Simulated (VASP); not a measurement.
InGaO:

```
In Ga O
1.0
     4.15039    0.00000    0.00000
    -2.07520    3.59434    0.00000
     0.00000    0.00000    3.77631
In Ga O
1 1 1
Direct
  0.66667 0.33333 0.50000
  0.00000 0.00000 0.50000
  0.33333 0.66667 0.00000
```

The cell was built by a generator and needn't be a form met in nature.

```yaml
Program: VASP 6.6.1
Task: relaxation of cell and atoms
Functional: PBE
Potentials_or_basis: VASP PAW PBE potentials, release 64 (In_d, Ga_d, O)
Cutoff: 520 eV
k_mesh: 4 × 4 × 4
Occupations: gaussian, width 0.15 eV
Spin: no spin polarisation
```

At the start: pressure 8.6 GPa; volume 18.78 Å³/atom.

Question: Where does the relaxation end?

Answer: Over 7 steps the energy falls by 226.4 meV/atom and the volume is 18.56 Å³/atom (-1.2 %); space group P-6m2 (No. 187, to 0.05 Å).

Step by step:
```csv
step,energy change (eV),largest force (eV/Å),pressure (GPa),volume (Å³)
1,0.0000,0.0000,8.64,56.33
2,-0.5012,0.0000,-4.65,64.56
3,-0.5092,0.0000,-3.10,63.30
4,-0.6105,0.0000,-2.15,60.34
5,-0.6673,0.0000,-0.77,57.65
6,-0.6360,0.0000,2.88,52.32
7,-0.6791,0.0000,-0.29,55.67
```

Final structure:
```
In Ga O
1.0
     4.47427    0.00000    0.00000
    -2.23714    3.87483    0.00000
     0.00000    0.00000    3.21099
In Ga O
1 1 1
Direct
  0.66667 0.33333 0.50000
  0.00000 0.00000 0.50000
  0.33333 0.66667 0.00000
```

Caveat: the k mesh is coarse (spacing up to 0.44 Å⁻¹), so the values aren't converged; the relaxation stopped at a loose force limit of 0.08 eV/Å, so its end isn't a converged minimum.

The PBE cell relaxation behind this (3 atoms in its input) took 39 s of wall time on 2 MPI ranks of Intel Xeon Platinum 8488C (Sapphire Rapids). Launch command: `mpirun -np 2 vasp_std > vasp.out`. The host was shared with other jobs.
